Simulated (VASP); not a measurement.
Method: PBE GGA with D3 dispersion (Becke-Johnson damping), VASP's PBE PAW potentials (set 64) (plane waves; VASP 6.6.1).

A VASP calculation is set up with these files.

### INCAR
```
SYSTEM = PbI2 monolayer
PREC = Accurate; ENCUT = 400; LREAL = .FALSE.
LASPH = .TRUE.
EDIFF = 1E-6; NELM = 100; ALGO = Normal
LMAXMIX = 4
ISMEAR = 0; SIGMA = 0.05
GGA = PE; IVDW = 12
IBRION = 2; NSW = 60; ISIF = 4
EDIFFG = -0.02
LWAVE = .FALSE.; LCHARG = .FALSE.
```

### KPOINTS
```
K-points
0
Gamma
 5 5 1
```

POSCAR:
```
PbI2 monolayer
1
    4.5439718328    -0.0000000000     0.0000000000
   -2.2719859164     3.9351952038     0.0000000000
    0.0000000000    -0.0000000000    19.8807943081
I Pb
2 1
Direct
  0.6666670000   0.3333330000   0.4041712097
  0.3333330000   0.6666670000   0.5958287903
  0.0000000000   0.0000000000   0.5000000000
```

POTCAR, in this order: I Pb_d (PBE.64 set). Program: vasp_std.

Output

**OUTCAR**
```
 ion  position               nearest neighbor table
   1  0.667  0.333  0.404-   3 3.24   3 3.24   3 3.24
   2  0.333  0.667  0.596-   3 3.24   3 3.24   3 3.24
   3  0.000  0.000  0.500-   1 3.24   2 3.24   1 3.24   2 3.24   1 3.24   2 3.24
  LATTYP: Found a hexagonal cell.
 ALAT       =     4.5439718328
 C/A-ratio  =     4.3752019246
 Subroutine PRICEL returns:
 Original cell was already a primitive cell.
 Subroutine GETGRP returns: Found 12 space group operations
The static configuration has the point symmetry D_3d.
The dynamic configuration has the point symmetry D_3d.
 Subroutine INISYM returns: Found 12 space group operations
 Subroutine IBZKPT returns following result:
 Found      5 irreducible k-points:

 Following reciprocal coordinates:
            Coordinates               Weight
  0.000000  0.000000  0.000000      1.000000
  0.200000  0.000000  0.000000      6.000000
  0.400000  0.000000  0.000000      6.000000
  0.200000  0.200000  0.000000      6.000000
  0.400000  0.200000  0.000000      6.000000
   k-points           NKPTS =      5   k-points in BZ     NKDIM =      5   number of bands    NBANDS=     18
   number of dos      NEDOS =    301   number of ions     NIONS =      3
   total plane-waves  NPLWV = 126000
   dimension x,y,z NGX =    30 NGY =   30 NGZ =  140
   dimension x,y,z NGXF=    60 NGYF=   60 NGZF=  280
   ions per type =               2   1
   PREC   = accura    normal or accurate (medium, high low for compatibility)
   ISTART =      0    job   : 0-new  1-cont  2-samecut
   ICHARG =      2    charge: 1-file 2-atom 10-const
   ISPIN  =      1    spin polarized calculation?
   LNONCOLLINEAR =      F non collinear calculations
   LSORBIT =      F    spin-orbit coupling
   INIWAV =      1    electr: 0-lowe 1-rand  2-diag
   ENCUT  =  400.0 eV  29.40 Ry    5.42 a.u.   7.41  7.41 32.42*2*pi/ulx,y,z
   NELM   =    100;   NELMIN=  2; NELMDL= -5     # of ELM steps
   EDIFF  = 0.1E-05   stopping-criterion for ELM
   LREAL  =      F    real-space projection
   NLSPLINE    = F    spline interpolate recip. space projectors
   LMAXMIX     =    4 max onsite mixed and CHGCAR
   VOSKOWN=      0    Vosko Wilk Nusair interpolation
   EDIFFG = -.2E-01   stopping-criterion for IOM
   NSW    =     60    number of steps for IOM
   NBLOCK =      1;   KBLOCK =     60    inner block; outer block
   IBRION =      2    ionic relax: 0-MD 1-quasi-New 2-CG
   NFREE  =      1    steps in history (QN), initial steepest desc. (CG)
   ISIF   =      4    stress and relaxation
   ISYM   =      2    0-nonsym 1-usesym 2-fastsym
   TEIN   =    0.0    initial temperature
   TEBEG  =    0.0;   TEEND  =   0.0 temperature during run
   SMASS  =  -3.00    Nose mass-parameter (am)
   PSTRESS=    0.0 pullay stress
   NELECT =      28.0000    total number of electrons
   EFERMI =   0.00;   METHOD = LEGACY
   ISMEAR =     0;   SIGMA  =   0.05  broadening in eV -4-tet -1-fermi 0-gaus
   IALGO  =     38    algorithm
   LDIAG  =      T    sub-space diagonalisation (order eigenvalues)
   IMIX   =      4    mixing-type and parameters
     AMIX     =   0.40;   BMIX     =  1.00
     AMIX_MAG =   1.60;   BMIX_MAG =  1.00
     AMIN     =   0.10
   GGA     = PE    functional components
   VOSKOWN =     0    Vosko Wilk Nusair interpolation
   LHFCALC =     F    Hartree Fock is set to
   LHFONE  =     F    Hartree Fock one center treatment
   AEXX    =    0.0000 exact exchange contribution
   IVDW    =    12    specifies the selected vdW correction
   LEPSILON=     F    determine dielectric tensor
   LRPA    =     F    only Hartree local field effects (RPA)
  energy-cutoff  :      400.00
  volume of cell :      355.50
      direct lattice vectors                 reciprocal lattice vectors
     4.543971833  0.000000000  0.000000000     0.220071787  0.127058500  0.000000000
...
```

OSZICAR:
```
       N       E                     dE             d eps       ncg     rms          rms(c)
DAV:   1     0.207583649014E+03    0.20758E+03   -0.92241E+03   212   0.934E+02
DAV:   2     0.139820095662E+02   -0.19360E+03   -0.19140E+03   236   0.270E+02
DAV:   3    -0.799089337822E+01   -0.21973E+02   -0.21899E+02   224   0.973E+01
DAV:   4    -0.877714060935E+01   -0.78625E+00   -0.78287E+00   258   0.266E+01
DAV:   5    -0.878978081841E+01   -0.12640E-01   -0.12636E-01   236   0.238E+00    0.335E+00
DAV:   6    -0.859271607911E+01    0.19706E+00   -0.52139E-01   216   0.506E+00    0.228E+00
DAV:   7    -0.859290459981E+01   -0.18852E-03   -0.27029E-01   226   0.271E+00    0.863E-01
DAV:   8    -0.859055404516E+01    0.23506E-02   -0.41568E-02   194   0.172E+00    0.335E-01
DAV:   9    -0.859094557814E+01   -0.39153E-03   -0.28799E-03   192   0.397E-01    0.131E-01
DAV:  10    -0.859113769179E+01   -0.19211E-03   -0.58277E-04   206   0.212E-01    0.421E-02
DAV:  11    -0.859117678175E+01   -0.39090E-04   -0.41324E-05   244   0.497E-02    0.211E-02
DAV:  12    -0.859124556809E+01   -0.68786E-04   -0.27050E-05   198   0.311E-02    0.109E-02
DAV:  13    -0.859125315597E+01   -0.75879E-05   -0.10722E-06   174   0.645E-03    0.211E-03
DAV:  14    -0.859129338806E+01   -0.40232E-04   -0.25630E-06   174   0.840E-03    0.438E-03
DAV:  15    -0.859131873427E+01   -0.25346E-04   -0.11625E-06   178   0.518E-03    0.124E-03
DAV:  16    -0.859133125383E+01   -0.12520E-04   -0.48729E-07   178   0.286E-03    0.174E-03
DAV:  17    -0.859133677025E+01   -0.55164E-05   -0.17132E-07   160   0.212E-03    0.308E-04
DAV:  18    -0.859133702176E+01   -0.25150E-06   -0.83454E-09   114   0.794E-04
   1 F= -.92449536E+01 E0= -.92449536E+01  d E =-.924495E+01
```

**OUTCAR**
```
------------------------ aborting loop because EDIFF is reached ----------------------------------------
 Edisp (eV)   -0.65362
  FORCE on cell =-STRESS in cart. coord.  units (eV):
  Direction    XX          YY          ZZ          XY          YZ          ZX
  --------------------------------------------------------------------------------------
  Total       0.05152     0.05152     0.02771     0.00000    -0.00000    -0.00000
  in kB       0.23220     0.23220     0.12489     0.00000    -0.00000    -0.00000
  external pressure =        0.20 kB  Pullay stress =        0.00 kB
  volume of cell :      355.50
      direct lattice vectors                 reciprocal lattice vectors
     4.543971833  0.000000000  0.000000000     0.220071787  0.127058500  0.000000000
    -2.271985916  3.935195204  0.000000000     0.000000000  0.254117000  0.000000000
     0.000000000  0.000000000 19.880794308     0.000000000  0.000000000  0.050299801
  FREE ENERGIE OF THE ION-ELECTRON SYSTEM (eV)
  ---------------------------------------------------
  free  energy   TOTEN  =        -9.2449535796 eV

  energy  without entropy=       -9.2449535796  energy(sigma->0) =       -9.24495358

 reached required accuracy - stopping structural energy minimisation
```
(Selected blocks of OUTCAR.)

The cell holds a wide vacuum, so values per volume refer to the whole cell.

The cell is a sheet with vacuum, built from a generated structure.
